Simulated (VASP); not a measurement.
Input:

```
FeNi3
1.0
    3.48418     0.00000     0.00000
    0.00000     3.48418     0.00000
    0.00000     0.00000     3.48418
Fe Ni
1 3
Cartesian
  0.00000   0.00000   0.00000
  0.00000   1.74209   1.74209
  1.74209   0.00000   1.74209
  1.74209   1.74209   0.00000
```
Starting moments (μB, in the order of the record's atoms Fe Ni Ni Ni): 2.8 0.6 0.6 0.6.

Calculation: PBEsol GGA, VASP's PBE PAW potentials (set 64) (plane waves; VASP). Run with 480 eV cut-off, 8×8×8 Γ-centred mesh, first-order Methfessel-Paxton smearing of 0.10 eV, potentials Fe Ni.

Each relaxation starts from this cell, which is not at zero pressure: it is already under 0.59 GPa at this level, so the volume changes are counted from there. Other phases were not tried.

The cell is relaxed at 2 GPa. What happens?

The volume per atom goes from 10.57 to 10.51 Å³ (-0.6 %), and the cell becomes a = 3.4769 Å, b = 3.4769 Å, c = 3.4769 Å, α = 90.00°, β = 90.00°, γ = 90.00°, space group Pm-3m.

The cell is relaxed at 30 GPa. What happens?

The volume per atom goes from 10.57 to 9.54 Å³ (-9.7 %), and the cell becomes a = b = c = 3.3672 Å, α = β = γ = 90.00°, space group Pm-3m.

Failed runs are left out, and for metals the shear rows, which the mesh's noise covers.

The compound is Ni3Fe in the L1_2 structure. The spin order is the one that the start imposed; others were not tried in this run.
